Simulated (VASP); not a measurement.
OSZICAR of a VASP run on Fe16C:

OSZICAR:
```
       N       E                     dE             d eps       ncg     rms          rms(c)
DAV:   1    -0.132198071128E+03   -0.13220E+03   -0.28007E-03 16995   0.571E-01    0.356E-01
DAV:   2    -0.132454591108E+03   -0.25652E+00   -0.59710E-01 14673   0.902E+00    0.517E+00
DAV:   3    -0.132194143188E+03    0.26045E+00   -0.65043E-01 14100   0.790E+00    0.481E-01
DAV:   4    -0.132196398701E+03   -0.22555E-02   -0.54898E-03 12780   0.761E-01    0.154E-01
DAV:   5    -0.132196677564E+03   -0.27886E-03   -0.10401E-03 10637   0.310E-01    0.797E-02
DAV:   6    -0.132196728501E+03   -0.50937E-04   -0.27260E-04 11291   0.208E-01    0.741E-02
DAV:   7    -0.132196712854E+03    0.15647E-04   -0.75118E-05  9650   0.121E-01    0.302E-02
DAV:   8    -0.132196712500E+03    0.35352E-06   -0.21913E-05  9670   0.534E-02    0.143E-02
DAV:   9    -0.132196712973E+03   -0.47254E-06   -0.31959E-06  7080   0.245E-02
   1 F= -.13219671E+03 E0= -.13219640E+03  d E =-.944131E-03  mag=    37.7614
```

Q: Which electronic solver shows in the log?

A: It is blocked Davidson (ALGO = Normal, or the opening steps of other solvers). The INCAR had ALGO = Normal.

Q: How was spin treated?

A: Collinear spin (ISPIN = 2): the summary line carries one mag value, 37.76 μB in the cell.

Q: Can the final energy be trusted as converged?

A: Self-consistency was reached. It stopped with EDIFF = 1E-6, NELM = 100 (PBE GGA, plane waves, VASP's PBE PAW potentials (set 64)). This was a single-point run with the atoms held fixed, and the geometry is not relaxed: the force on C is 4.1 eV/Å. The energy is that of this geometry, not of relaxed adsorbed C.

The cell is a thin slab with vacuum, built from Fe (bcc): (110) face, C adsorbed.
